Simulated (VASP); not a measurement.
A 63-atom supercell of AlAs (zinc blende) holds As vacancy in charge state -1. It is relaxed twice, once without spin polarisation (0 μB, with levels near the Fermi energy partly filled by the smearing) and once with spin polarisation and the total moment held at 2 μB. The numbers are results of PBE GGA, VASP's PBE PAW potentials (set 64) (plane waves; VASP), not measurements. Numerical set-up: PREC = Normal, LREAL = Auto, ISYM = 0, NELECT = 252.0, EDIFF = 1E-5, 400 eV cut-off, 1×1×1 Γ-centred mesh, Gaussian smearing of 0.050 eV, potentials Al As.

The cell is charged, with a uniform compensating background. The supercell is sampled at Γ alone, which is coarse: total energies, pressure and levels can be off, energies of defects by several tenths of an eV.

Problem. Which spin state lies lower in this set-up, and by how much (energies extrapolated to zero smearing)?

Solution. The state with 2 μB lies lower, by 0.05 eV. So small a difference is within what the Γ-only sampling and the smearing can shift, so the true order of the states isn't settled by it.

The cell is a supercell with a defect, built from AlAs (zinc blende).
